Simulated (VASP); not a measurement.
# SrTe in VASP: single point with PBEsol

Aim: the single point of SrTe with PBEsol.

All numbers are computed with VASP 6.6.1; they aren't measurements. Logs are shortened: lines on timing, memory, paths and dates and some standing lists are left out, and cuts for length are marked.

**1. The cell of the first run**

The cell holds a slab with vacuum, 10 atoms: a = 4.709 Å, b = 6.660 Å, c = 27.419 Å, α = 90.00°, β = 90.00°, γ = 90.00°.

**2. Single point, PBEsol**

The input, INCAR:

```
SYSTEM = SrTe
ALGO = Normal
DIPOL = 0.5 0.5 0.500
EDIFF = 1E-6
EFIELD = 0.05
ENCUT = 520
GGA = PS
IDIPOL = 3
ISIF = 2
ISMEAR = 0
LASPH = .TRUE.
LCHARG = .TRUE.
LDIPOL = .TRUE.
LELF = .TRUE.
LREAL = .FALSE.
LVACPOTAV = .TRUE.
LVHAR = .TRUE.
LWAVE = .FALSE.
NBANDS = 51
NELM = 60
PREC = Accurate
SIGMA = 0.01
```

The input, KPOINTS:

```
k-points
0
G
  6 4 1
  0 0 0
```

The input, POSCAR:

```
SrTe
1.0
    4.7093311600      0.0000000000      0.0000000000
    0.0000000000      6.6600000000      0.0000000000
    0.0000000000      0.0000000000     27.4186623254
Sr Te
5 5
Direct
    0.5000000000      0.5000000000      0.3372821582
    0.0000000000      0.0000000000      0.4119470804
    0.5000000000      0.5000000000      0.4997997014
    0.0000000000      0.0000000000      0.5881720914
    0.5000000000      0.5000000000      0.6622855294
    0.5000000000      0.0000000000      0.3292931810
    0.0000000000      0.5000000000      0.4154882919
    0.5000000000      0.0000000000      0.5002026911
    0.0000000000      0.5000000000      0.5843301727
    0.5000000000      0.0000000000      0.6711991023
```

Potentials or basis: VASP PAW PBE potentials, release 64 (Sr_sv, Te).

Launch:

```
$ cat potpaw_PBE.64/Sr_sv/POTCAR potpaw_PBE.64/Te/POTCAR > POTCAR
$ mpirun -np 1 vasp_std > vasp.out
```

OUTCAR:

```text
SYSTEM = SrTe
   EDIFF = 1E-6
   ENCUT = 520
   GGA = PS
   ISIF = 2
   ISMEAR = 0
   LASPH = .TRUE.
   LREAL = .FALSE.
   NELM = 60
   PREC = Accurate

 ion  position               nearest neighbor table
   1  0.500  0.500  0.337-   7 3.18   7 3.18   6 3.34   6 3.34   3 4.46   2 4.56   2 4.56   2 4.56
                             2 4.56
   2  0.000  0.000  0.412-   6 3.27   6 3.27   7 3.33   7 3.33   8 3.38   8 3.38   1 4.56   1 4.56
                             1 4.56   1 4.56   3 4.74   3 4.74   3 4.74   3 4.74   4 4.83
   3  0.500  0.500  0.500-   7 3.30   7 3.30   9 3.30   9 3.30   8 3.33   8 3.33   5 4.46   1 4.46
                             2 4.74   2 4.74   2 4.74   2 4.74   4 4.74   4 4.74   4 4.74   4 4.74
   4  0.000  0.000  0.588-  10 3.28  10 3.28   9 3.33   9 3.33   8 3.37   8 3.37   5 4.56   5 4.56
                             5 4.56   5 4.56   3 4.74   3 4.74   3 4.74   3 4.74   2 4.83
   5  0.500  0.500  0.662-   9 3.18   9 3.18  10 3.34  10 3.34   3 4.46   4 4.56   4 4.56   4 4.56
                             4 4.56
   6  0.500  0.000  0.329-   2 3.27   2 3.27   1 3.34   1 3.34
   7  0.000  0.500  0.415-   1 3.18   1 3.18   3 3.30   3 3.30   2 3.33   2 3.33
   8  0.500  0.000  0.500-   3 3.33   3 3.33   4 3.37   4 3.37   2 3.38   2 3.38
   9  0.000  0.500  0.584-   5 3.18   5 3.18   3 3.30   3 3.30   4 3.33   4 3.33
  10  0.500  0.000  0.671-   4 3.28   4 3.28   5 3.34   5 3.34

  LATTYP: Found a simple orthorhombic cell.
 ALAT       =     4.7093311600
 B/A-ratio  =     1.4142135632
 C/A-ratio  =     5.8221988206

  Lattice vectors:

 A1 = (   4.7093311600,   0.0000000000,   0.0000000000)
 A2 = (   0.0000000000,   6.6600000000,   0.0000000000)
 A3 = (   0.0000000000,   0.0000000000,  27.4186623254)

Analysis of symmetry for initial positions (statically):
=====================================================================
 Subroutine PRICEL returns:
 Original cell was already a primitive cell.

 Routine SETGRP: Setting up the symmetry group for a
 simple orthorhombic supercell.

 Subroutine GETGRP returns: Found  4 space group operations
 (whereof  4 operations were pure point group operations)
 out of a pool of  8 trial point group operations.

The static configuration has the point symmetry C_2v.

Analysis of symmetry for dynamics (positions and initial velocities):
=====================================================================
 An external electric field (EFIELD) may reduce the allowed symmetry operations
 Subroutine PRICEL returns:
 Original cell was already a primitive cell.

 Routine SETGRP: Setting up the symmetry group for a
 simple orthorhombic supercell.

 Subroutine GETGRP returns: Found  4 space group operations
 (whereof  4 operations were pure point group operations)
 out of a pool of  8 trial point group operations.

The dynamic configuration has the point symmetry C_2v.

 Subroutine INISYM returns: Found  4 space group operations
 (whereof  4 operations are pure point group operations),
 and found     1 'primitive' translations

----------------------------------------------------------------------------------------

                                     Primitive cell

  volume of cell :     859.9629

  direct lattice vectors                    reciprocal lattice vectors
     4.709331160  0.000000000  0.000000000     0.212344379  0.000000000  0.000000000
     0.000000000  6.660000000  0.000000000     0.000000000  0.150150150  0.000000000
     0.000000000  0.000000000 27.418662325     0.000000000  0.000000000  0.036471509

  length of vectors
     4.709331160  6.660000000 27.418662325     0.212344379  0.150150150  0.036471509

  position of ions in fractional coordinates (direct lattice)
     0.500000000  0.500000000  0.337282158
     0.000000000  0.000000000  0.411947080
     0.500000000  0.500000000  0.499799701
     0.000000000  0.000000000  0.588172091
     0.500000000  0.500000000  0.662285529
     0.500000000  0.000000000  0.329293181
     0.000000000  0.500000000  0.415488292
     0.500000000  0.000000000  0.500202691
     0.000000000  0.500000000  0.584330173
     0.500000000  0.000000000  0.671199102

  ion indices of the primitive-cell ions
   primitive index   ion index
                 1           1
                 2           2
                 3           3
                 4           4
                 5           5
                 6           6
                 7           7
                 8           8
                 9           9
                10          10

----------------------------------------------------------------------------------------

 KPOINTS: k-points

Automatic generation of k-mesh.
 Grid dimensions read from file:
 generate k-points for:    6    4    1

 Generating k-lattice:

  Cartesian coordinates                     Fractional coordinates (reciprocal lattice)
     0.035390730  0.000000000  0.000000000     0.166666667  0.000000000  0.000000000
     0.000000000  0.037537538  0.000000000     0.000000000  0.250000000  0.000000000
     0.000000000  0.000000000  0.036471509     0.000000000  0.000000000  1.000000000

  Length of vectors
     0.035390730  0.037537538  0.036471509

  Shift w.r.t. Gamma in fractional coordinates (k-lattice)
     0.000000000  0.000000000  0.000000000

 Subroutine IBZKPT returns following result:
 ===========================================

 Found     12 irreducible k-points:

 Following reciprocal coordinates:
            Coordinates               Weight
  0.000000  0.000000  0.000000      1.000000
  0.166667  0.000000  0.000000      2.000000
  0.333333  0.000000  0.000000      2.000000
  0.500000  0.000000  0.000000      1.000000
  0.000000  0.250000  0.000000      2.000000
  0.166667  0.250000  0.000000      4.000000
  0.333333  0.250000  0.000000      4.000000
  0.500000  0.250000  0.000000      2.000000
  0.000000  0.500000  0.000000      1.000000
  0.166667  0.500000  0.000000      2.000000
  0.333333  0.500000  0.000000      2.000000
  0.500000  0.500000  0.000000      1.000000
   k-points           NKPTS =     12   k-points in BZ     NKDIM =     12   number of bands    NBANDS=     51
   number of dos      NEDOS =    301   number of ions     NIONS =     10
   total plane-waves  NPLWV = 378000
   dimension x,y,z NGX =    36 NGY =   50 NGZ =  210
   dimension x,y,z NGXF=    72 NGYF=  100 NGZF=  420
   ions per type =               5   5
   NGX,Y,Z   is equivalent  to a cutoff of  12.71, 12.48, 12.73 a.u.
   NGXF,Y,Z  is equivalent  to a cutoff of  25.42, 24.96, 25.47 a.u.
 SYSTEM =  SrTe
   PREC   = accura    normal or accurate (medium, high low for compatibility)
   ISTART =      0    job   : 0-new  1-cont  2-samecut
   ICHARG =      2    charge: 1-file 2-atom 10-const
   ISPIN  =      1    spin polarized calculation?
   LNONCOLLINEAR =      F non collinear calculations
   LSORBIT =      F    spin-orbit coupling
   LASPH  =      T    aspherical Exc in radial PAW
   ENCUT  =  520.0 eV  38.22 Ry    6.18 a.u.   8.76 12.38 50.98*2*pi/ulx,y,z
   NELM   =     60;   NELMIN=  2; NELMDL= -5     # of ELM steps
   EDIFF  = 0.1E-05   stopping-criterion for ELM
   LREAL  =      F    real-space projection
   EDIFFG = 0.1E-04   stopping-criterion for IOM
   NSW    =      0    number of steps for IOM
   IBRION =     -1    ionic relax: 0-MD 1-quasi-New 2-CG
   NFREE  =      0    steps in history (QN), initial steepest desc. (CG)
   ISIF   =      2    stress and relaxation
   ISYM   =      2    0-nonsym 1-usesym 2-fastsym
   POTIM  = 0.5000    time-step for ionic-motion
   TEBEG  =    0.0;   TEEND  =   0.0 temperature during run
   PSTRESS=    0.0 pullay stress
   NELECT =      80.0000    total number of electrons
   NUPDOWN=      -1.0000    fix difference up-down
   EMIN   =  10.00;   EMAX   =-10.00  energy-range for DOS
   EFERMI =   0.00;   METHOD = LEGACY
   ISMEAR =     0;   SIGMA  =   0.01  broadening in eV -4-tet -1-fermi 0-gaus
   EFERMI_NEDOS =   21; number of points for ismear=-14 and -15
   IALGO  =     38    algorithm
   IMIX   =      4    mixing-type and parameters
     AMIX     =   0.40;   BMIX     =  1.00
     AMIX_MAG =   1.60;   BMIX_MAG =  1.00
  volume/ion in A,a.u.               =      86.00       580.33
  Fermi-wavevector in a.u.,A,eV,Ry     =   0.741785  1.401771  7.486545  0.550246
  Thomas-Fermi vector in A             =   1.836509
   LORBIT       =      0    0 simple, 1 ext, 2 COOP (PROOUT), +10 PAW based schemes
   GGA     = PS    functional components
   LHFCALC =     F    Hartree Fock is set to
   AEXX    =    0.0000 exact exchange contribution
   IVDW    =     0    specifies the selected vdW correction
   LEPSILON=     F    determine dielectric tensor
   LRPA    =     F    only Hartree local field effects (RPA)
 non-spin polarized calculation
 Gauss-broadening in eV      SIGMA  =   0.01
  energy-cutoff  :      520.00
  volume of cell :      859.96
 maximum number of plane-waves:     23217
 NGX is ok and might be reduce to    36
   NGX = 17   NGY = 25   NGZ =101

 number of electron      80.0000000 magnetization

 dipolmoment           0.000000      0.000000      0.105362 electrons x Angstroem

 Free energy of the ion-electron system (eV)
  ---------------------------------------------------
  ext. energy  EPLUGINS =         0.00000000
  ---------------------------------------------------
  free energy    TOTEN  =       -41.62423681 eV

  energy without entropy =      -41.62423681  energy(sigma->0) =      -41.62423681

 E-fermi :  -0.8151     XC(G=0):  -4.1852

 val. band max:       -0.9381232942   @ k =   0.0000   0.0000   0.0000
 cond. band min:       0.4350563612   @ k =   0.0000   0.0000   0.0000
 fundamental gap:      1.3731796554
 Fermi energy:        -0.8150932406

 k-point     1 :       0.0000    0.0000    0.0000
  band No.  band energies     occupation
      1     -36.7118      2.00000
      2     -36.6911      2.00000
      3     -36.0943      2.00000
      4     -35.5771      2.00000
      5     -35.5507      2.00000
      6     -18.8343      2.00000
[... 43 lines left out ...]
     50       2.4450      0.00000
     51       2.5103      0.00000

 k-point     2 :       0.1667    0.0000    0.0000
  band No.  band energies     occupation
      1     -36.7114      2.00000
      2     -36.6907      2.00000
      3     -36.0939      2.00000
      4     -35.5767      2.00000
      5     -35.5503      2.00000
      6     -18.8317      2.00000
[... 43 lines left out ...]
     50       2.6798      0.00000
     51       2.6908      0.00000

 k-point     3 :       0.3333    0.0000    0.0000
  band No.  band energies     occupation
      1     -36.7107      2.00000
      2     -36.6900      2.00000
      3     -36.0931      2.00000
      4     -35.5759      2.00000
      5     -35.5495      2.00000
      6     -18.8275      2.00000
[... 43 lines left out ...]
     50       2.7385      0.00000
     51       2.8566      0.00000
[... 379 lines left out ...]
 k-point    11 :       0.3333    0.5000    0.0000
  band No.  band energies     occupation
      1     -36.7107      2.00000
      2     -36.6900      2.00000
      3     -36.0931      2.00000
      4     -35.5759      2.00000
      5     -35.5496      2.00000
      6     -18.8283      2.00000
[... 43 lines left out ...]
     50       3.0329      0.00000
     51       3.0389      0.00000

 k-point    12 :       0.5000    0.5000    0.0000
  band No.  band energies     occupation
      1     -36.7103      2.00000
      2     -36.6896      2.00000
      3     -36.0927      2.00000
      4     -35.5756      2.00000
      5     -35.5492      2.00000
      6     -18.8313      2.00000
[... 43 lines left out ...]
     50       3.0762      0.00000
     51       3.1316      0.00000

------------------------ aborting loop because EDIFF is reached ----------------------------------------

  FORCE on cell =-STRESS in cart. coord.  units (eV):
  Direction    XX          YY          ZZ          XY          YZ          ZX
  --------------------------------------------------------------------------------------
  -------------------------------------------------------------------------------------
  Total        1.5422075     -7.2258263      0.2619513      0.0000000      0.0000000      0.0000000
  in kB        2.8732517    -13.4622724      0.4880354      0.0000000      0.0000000      0.0000000
  external PRESSURE =      -3.3669951 kB  Pullay stress =       0.0000000 kB

 VOLUME and BASIS-vectors are now :
 -----------------------------------------------------------------------------
  energy-cutoff  :      520.00
  volume of cell :      859.96
      direct lattice vectors                 reciprocal lattice vectors
     4.709331160  0.000000000  0.000000000     0.212344379  0.000000000  0.000000000
     0.000000000  6.660000000  0.000000000     0.000000000  0.150150150  0.000000000
     0.000000000  0.000000000 27.418662325     0.000000000  0.000000000  0.036471509

 POSITION                                       TOTAL-FORCE (eV/Angst)
 -----------------------------------------------------------------------------------
      2.35467      3.33000      9.24783         0.000000      0.000000     -0.019567
      0.00000      0.00000     11.29504         0.000000      0.000000      0.003580
      2.35467      3.33000     13.70384         0.000000      0.000000      0.000304
      0.00000      0.00000     16.12689         0.000000      0.000000     -0.003690
      2.35467      3.33000     18.15898         0.000000      0.000000      0.019960
      2.35467      0.00000      9.02878         0.000000      0.000000     -0.016141
      0.00000      3.33000     11.39213         0.000000      0.000000      0.005391
      2.35467      0.00000     13.71489         0.000000      0.000000      0.000073
      0.00000      3.33000     16.02155         0.000000      0.000000     -0.006268
      2.35467      0.00000     18.40338         0.000000      0.000000      0.016358
 -----------------------------------------------------------------------------------
    total drift:                                0.000000      0.000000      0.000117

  FREE ENERGIE OF THE ION-ELECTRON SYSTEM (eV)
  ---------------------------------------------------
  free  energy   TOTEN  =       -41.6242368106 eV

  energy  without entropy=      -41.6242368106  energy(sigma->0) =      -41.62423681

 vacuum level on the upper side and lower side of the slab         2.867         3.387
```

Wall time 17 min (1 thread of Intel Xeon Platinum 8375C at 2.90GHz (Ice Lake), shared host); peak memory 1 GiB.

Results:

```
Free energy            : -41.6242 eV
Largest force          : 0.020 eV/Å
Band gap on the k mesh : 1.37 eV
```

Forces on the atoms (eV/Å):
```
Sr   0.000  0.000 -0.020
Sr   0.000  0.000  0.004
Sr   0.000  0.000  0.000
Sr   0.000  0.000 -0.004
Sr   0.000  0.000  0.020
Te   0.000  0.000 -0.016
Te   0.000  0.000  0.005
Te   0.000  0.000  0.000
Te   0.000  0.000 -0.006
Te   0.000  0.000  0.016
```

Levels at points of the mesh, in eV from the valence-band top:
```tsv
k point	band 37	band 38	band 39	band 40	band 41	band 42	band 43	band 44
(0.00, 0.00, 0.00)	-0.55	-0.41	-0.16	0.00	1.37	1.73	2.17	2.52
(0.50, 0.00, 0.00)	-0.91	-0.79	-0.64	-0.58	1.43	1.47	2.19	2.33
(0.00, 0.50, 0.00)	-0.90	-0.51	-0.29	-0.19	1.54	2.24	2.36	2.55
(0.50, 0.50, 0.00)	-1.22	-1.16	-0.82	-0.72	2.39	2.46	3.22	3.27
```

Caveat: the PAW data sets were made with another functional, which shifts forces and pressure a little; spin-orbit coupling is left out, which moves the levels of the heavy elements.
